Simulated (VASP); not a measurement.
Computed with PBE GGA, VASP's PBE PAW potentials (set 64) (plane waves; VASP).

Input for VASP

INCAR:
```
ALGO=Normal
EDIFF=1E-7
ENCUT=480
GGA=PE
ISIF=2
ISMEAR=1
LASPH=.TRUE.
LCHARG=.FALSE.
LMAXMIX=6
LREAL=.FALSE.
LWAVE=.FALSE.
NELM=100
PREC=Accurate
SIGMA=0.1
SYSTEM=Ir
```

POSCAR:
```
Ir
1
    0.0000000000     1.9361131713     1.8586686444
    1.8586686444     0.0000000000     1.8586686444
    1.8586686444     1.9361131713     0.0000000000
Ir
1
Direct
  0.0000000000   0.0000000000   0.0000000000
```

### KPOINTS
```
kpoints
0
gamma
 16 16 16
0 0 0
```

POTCAR, in this order: Ir (PBE.64 set). Program: vasp_std.

Unless said otherwise, spin-orbit coupling is left out, though it shifts the bands of the heavy elements here.

Question: What does the run give for the energy per atom (σ→0), pressure, band gap (on the k-mesh)?

Answer: 
* **energy per atom (σ→0)**: -8.703 eV/atom
* **band gap (on the k-mesh)**: none (metal, semimetal or under 0.01 eV)
* **pressure**: 359.1 kbar

OSZICAR:
```
...
DAV:   6    -0.880507138513E+01    0.41809E+00   -0.76033E-01  6672   0.125E+01    0.784E+00
DAV:   7    -0.870952774008E+01    0.95544E-01   -0.30084E-01  7456   0.731E+00    0.153E+00
DAV:   8    -0.870300696333E+01    0.65208E-02   -0.34889E-03  6320   0.968E-01    0.695E-02
DAV:   9    -0.870294896875E+01    0.57995E-04   -0.29901E-04  8192   0.263E-01    0.139E-02
DAV:  10    -0.870295535366E+01   -0.63849E-05   -0.47190E-06  7080   0.201E-02    0.159E-03
DAV:  11    -0.870295550358E+01   -0.14992E-06   -0.67936E-08  6800   0.322E-03    0.618E-04
DAV:  12    -0.870295541325E+01    0.90335E-07   -0.67854E-09  3312   0.110E-03
   1 F= -.87029554E+01 E0= -.87029075E+01  d E =-.143746E-03
```

The compound is Ir in the fcc structure. This cell was strained or had an atom moved on purpose.
